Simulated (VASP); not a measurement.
Method: PBE GGA, VASP's PBE PAW potentials (set 64) (plane waves; VASP).

Input for VASP

File POSCAR:
```
EuS
1.0
  0.0000000000   3.0447000000   3.0447000000
  3.0447000000   0.0000000000   3.0447000000
  3.0447000000   3.0447000000   0.0000000000
Eu S
1 1
direct
  0.0000000000   0.0000000000   0.0000000000
  0.5000000000   0.5000000000   0.5000000000
```

**KPOINTS**
```
Automatic mesh
0
Gamma
7 7 7
0 0 0
```

INCAR:
```
LASPH=.TRUE.   ! aspherical one-centre terms
LCHARG=.FALSE.
PREC=Accurate
LMAXMIX=6   ! l cut-off of mixed one-centre charges
ALGO=Normal
ENCUT=400
ISIF=2   ! forces and stress, cell fixed
LREAL=.FALSE.   ! projection in real space or not
NELM=100
SYSTEM=EuS
ISMEAR=0   ! Gaussian
SIGMA=0.05
LWAVE=.FALSE.
EDIFF=1E-6   ! SCF stop (eV)
GGA=PE
```

POTCAR, in this order: Eu_2 S (PBE.64 set). Program: vasp_std.

Q: What will the output report for the number of irreducible k-points (NKPTS), number of bands (NBANDS), largest plane-wave count, number of space-group operations, FFT grid (NGX, NGY, NGZ)?

A: 
```json
{
  "number of irreducible k-points (NKPTS)": "20",
  "number of bands (NBANDS)": "11",
  "largest_plane_wave_count": "1032",
  "number_of_space_group_operations": "48",
  "FFT grid (NGX, NGY, NGZ)": "28 × 28 × 28"
}
```

The compound is EuS in the rock salt structure. The cell was not relaxed at this level. The 4f electrons are frozen in the core of the lanthanide potential, so 4f levels, which can set the real gap, and their magnetism are missing.
